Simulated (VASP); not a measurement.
Data:

```yaml
crystal:
  lattice:
    - [4.67995, 0.00000, 0.00000]
    - [0.00000, 4.67995, 0.00000]
    - [0.00000, 0.00000, 3.08702]
  atoms:
    - { symbol: Mg, position: [0.00000, 0.00000, 0.00000] }
    - { symbol: Mg, position: [0.50000, 0.50000, 0.50000] }
    - { symbol: F, position: [0.30312, 0.30312, 0.00000] }
    - { symbol: F, position: [0.80312, 0.19688, 0.50000] }
    - { symbol: F, position: [0.19688, 0.80312, 0.50000] }
    - { symbol: F, position: [0.69688, 0.69688, 0.00000] }
```

Calculation: PBE GGA, VASP's PBE PAW potentials (set 64) (plane waves; VASP 6.6.1). Numerical set-up: 600 eV cut-off, 8×8×10 Γ-centred mesh, Gaussian smearing of 0.050 eV, potentials Mg F.

Each row applies one change to this cell, which was relaxed at other settings and keeps the small stress of the first row; at a fixed cut-off the stress holds a Pulay part, so it need not integrate to ΔE exactly. Stress is in GPa, positive when the cell is compressed; gaps are those on the k-mesh, and 0.00 means metallic.

| change | ΔE (meV/atom) | σxx | σyy | σzz | largest shear component, with its sign (GPa) | largest force (eV/Å) | gap (eV) |
|---|---|---|---|---|---|---|---|
| none | 0.0 | -0.05 | -0.05 | -0.30 | 0.00 | 0.020 | 6.86 |
| uniaxial strain of +0.5 % along z with the ions relaxed | 0.1 | -0.33 | -0.33 | -1.19 | 0.00 | 0.000 | 6.82 |
| uniaxial strain of -0.5 % along z with the ions relaxed | 0.3 | 0.25 | 0.25 | 0.71 | 0.00 | 0.003 | 6.90 |
| uniaxial strain of +1.0 % along z with the ions relaxed | 0.4 | -0.62 | -0.62 | -2.10 | 0.00 | 0.004 | 6.78 |
| uniaxial strain of -1.0 % along z with the ions relaxed | 0.9 | 0.56 | 0.56 | 1.73 | 0.00 | 0.004 | 6.94 |
| uniaxial strain of +1.5 % along z with the ions relaxed | 1.2 | -0.90 | -0.90 | -3.00 | 0.00 | 0.002 | 6.74 |
| uniaxial strain of -1.5 % along z with the ions relaxed | 1.9 | 0.87 | 0.87 | 2.74 | 0.00 | 0.000 | 6.98 |
| uniaxial strain of +2.0 % along z with the ions relaxed | ? | ? | ? | ? | ? | ? | ? |
| uniaxial strain of -2.0 % along z with the ions relaxed | 3.2 | 1.19 | 1.19 | 3.79 | 0.00 | 0.001 | 7.02 |
| uniaxial strain of +2.5 % along z with the ions relaxed | 3.5 | -1.43 | -1.43 | -4.70 | 0.00 | 0.000 | 6.66 |
| uniaxial strain of -2.5 % along z with the ions relaxed | ? | ? | ? | ? | ? | ? | ? |
| uniaxial strain of +3.0 % along z with the ions relaxed | 5.1 | -1.69 | -1.69 | -5.51 | 0.00 | 0.000 | 6.62 |
| uniaxial strain of -3.0 % along z with the ions relaxed | 7.0 | 1.86 | 1.86 | 5.98 | 0.00 | 0.000 | 7.10 |

Question: What belongs in the gaps?

Answer: 
- uniaxial strain of +2.0 % along z with the ions relaxed, ΔE (meV/atom): 2.2
- uniaxial strain of +2.0 % along z with the ions relaxed, σxx: -1.16
- uniaxial strain of +2.0 % along z with the ions relaxed, σyy: -1.16
- uniaxial strain of +2.0 % along z with the ions relaxed, σzz: -3.86
- uniaxial strain of +2.0 % along z with the ions relaxed, largest shear component, with its sign (GPa): 0.00
- uniaxial strain of +2.0 % along z with the ions relaxed, largest force (eV/Å): 0.000
- uniaxial strain of +2.0 % along z with the ions relaxed, gap (eV): 6.70
- uniaxial strain of -2.5 % along z with the ions relaxed, ΔE (meV/atom): 4.9
- uniaxial strain of -2.5 % along z with the ions relaxed, σxx: 1.52
- uniaxial strain of -2.5 % along z with the ions relaxed, σyy: 1.52
- uniaxial strain of -2.5 % along z with the ions relaxed, σzz: 4.87
- uniaxial strain of -2.5 % along z with the ions relaxed, largest shear component, with its sign (GPa): 0.00
- uniaxial strain of -2.5 % along z with the ions relaxed, largest force (eV/Å): 0.000
- uniaxial strain of -2.5 % along z with the ions relaxed, gap (eV): 7.06

Failed runs are left out, and for metals the shear rows, which the mesh's noise covers.

The compound is MgF2 in the rutile structure.
